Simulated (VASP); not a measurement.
Method: PBE GGA, VASP's PBE PAW potentials (set 64) (plane waves; VASP 6.6.1).

Input for VASP

INCAR:
```
ALGO = Normal
EDIFF = 1E-6
EDIFFG = -0.02
ENCUT = 500
GGA = PE
IBRION = 2
ISIF = 3
ISMEAR = 1
LASPH = .TRUE.
LCHARG = .FALSE.
LMAXMIX = 4
LREAL = .FALSE.
LWAVE = .FALSE.
NELM = 100
NSW = 40
PREC = Accurate
SIGMA = 0.1
SYSTEM = Mg2Sn
```

### KPOINTS
```
kpoints
0
Gamma
8 8 8
```

**POSCAR**
```
Mg2Sn
1.0
  0.0000000000   3.4053753740   3.4053753740
  3.4053753740   0.0000000000   3.4053753740
  3.4053753740   3.4053753740   0.0000000000
Mg Sn
2 1
Cartesian
  1.7026876870   1.7026876870   1.7026876870
  5.1080630610   5.1080630610   5.1080630610
  0.0000000000   0.0000000000   0.0000000000
```

POTCAR, in this order: Mg Sn_d (PBE.64 set). Program: vasp_std.

Unless said otherwise, spin-orbit coupling is left out, though it shifts the bands of the heavy elements here.

Task: Predict the energy per atom (σ→0), band gap (on the k-mesh).

Result: 
- energy per atom (σ→0) = -2.476 eV/atom
- band gap (on the k-mesh) = none (metal, semimetal or under 0.01 eV)

File OSZICAR:
```
...
DAV:   6    -0.748892822371E+01    0.23705E+00   -0.27418E-01   914   0.231E+00    0.179E+00
DAV:   7    -0.742693889022E+01    0.61989E-01   -0.21843E-01   929   0.312E+00    0.473E-01
DAV:   8    -0.742836256812E+01   -0.14237E-02   -0.15316E-02   889   0.169E+00    0.164E-01
DAV:   9    -0.742857435871E+01   -0.21179E-03   -0.12855E-03   904   0.497E-01    0.331E-02
DAV:  10    -0.742857550018E+01   -0.11415E-05   -0.10805E-04   868   0.747E-02    0.145E-02
DAV:  11    -0.742859056331E+01   -0.15063E-04   -0.45408E-05   817   0.622E-02    0.943E-03
DAV:  12    -0.742859062263E+01   -0.59318E-07   -0.89563E-07   747   0.126E-02
   1 F= -.74285906E+01 E0= -.74287772E+01  d E =-.742859E+01
```

The compound is Mg2Sn in the antifluorite structure. It was relaxed first.
